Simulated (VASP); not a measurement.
VASP runs on TiPt₃ (space group Pm-3m) share one base input (PBE GGA, plane waves, VASP's PBE PAW potentials (set 64)) and change the settings named in each case.

KPOINTS:
```
Automatic mesh
0
Gamma
11 11 11
0 0 0
```

POSCAR:
```
TiPt3
4.0006660
  1.0000000000   0.0000000000   0.0000000000
  0.0000000000   1.0000000000   0.0000000000
  0.0000000000   0.0000000000   1.0000000000
Ti Pt
1 3
direct
  0.0000000000   0.0000000000   0.0000000000
  0.5000000000   0.5000000000   0.0000000000
  0.0000000000   0.5000000000   0.5000000000
  0.5000000000   0.0000000000   0.5000000000
```

INCAR:
```
SYSTEM = TiPt3
PREC = Accurate
ENCUT = 300
EDIFF = 1E-6
NELM = 100
ALGO = Normal
LREAL = .FALSE.
LASPH = .TRUE.
ISMEAR = 0
SIGMA = 0.136
GGA = PE
LMAXMIX = 6
LWAVE = .FALSE.
LCHARG = .FALSE.
ISIF = 2
```

POTCAR, in this order: Ti_sv Pt (PBE.64 set). Program: vasp_std.

```
change                                                                                                                                      E(σ→0) (eV/atom)  pressure (GPa)  −TS (eV)
------------------------------------------------------------------------------------------------------------------------------------------  ----------------  --------------  --------
base run                                                                                                                                             -7.3721           -9.25   -0.0103
GGA = PS                                                                                                                                             -8.1261          -17.53   -0.0102
GGA_COMPAT = .FALSE., LNONCOLLINEAR = .TRUE., LSORBIT = .TRUE., MAGMOM = 0.0 0.0 0.0 0.0 0.0 0.0 0.0 0.0 0.0 0.0 0.0 0.0, program vasp_ncl           -7.6405           -9.19   -0.0098
KPOINTS 4×4×4 Γ-centred mesh                                                                                                                         -7.3720           -9.47   -0.0190
```
 Energies of different potentials or functionals have different zeros.  Unless said otherwise, spin-orbit coupling is left out, though it shifts the bands of the heavy elements here. At 300 eV the pressure can carry a Pulay error.

Left out are runs that ran out of time, are held back, or changed the cell or the kind of run, fixed moments of cells without a moment, rows past the twelfth, gaps on odd meshes, pressures of charged cells and columns that move by less than the noise.

The structure comes from a computed database's TiPt3 entry; how it stands against other phases isn't given here. The cell was not relaxed at this level, its lattice was scaled by up to 2.5 %.
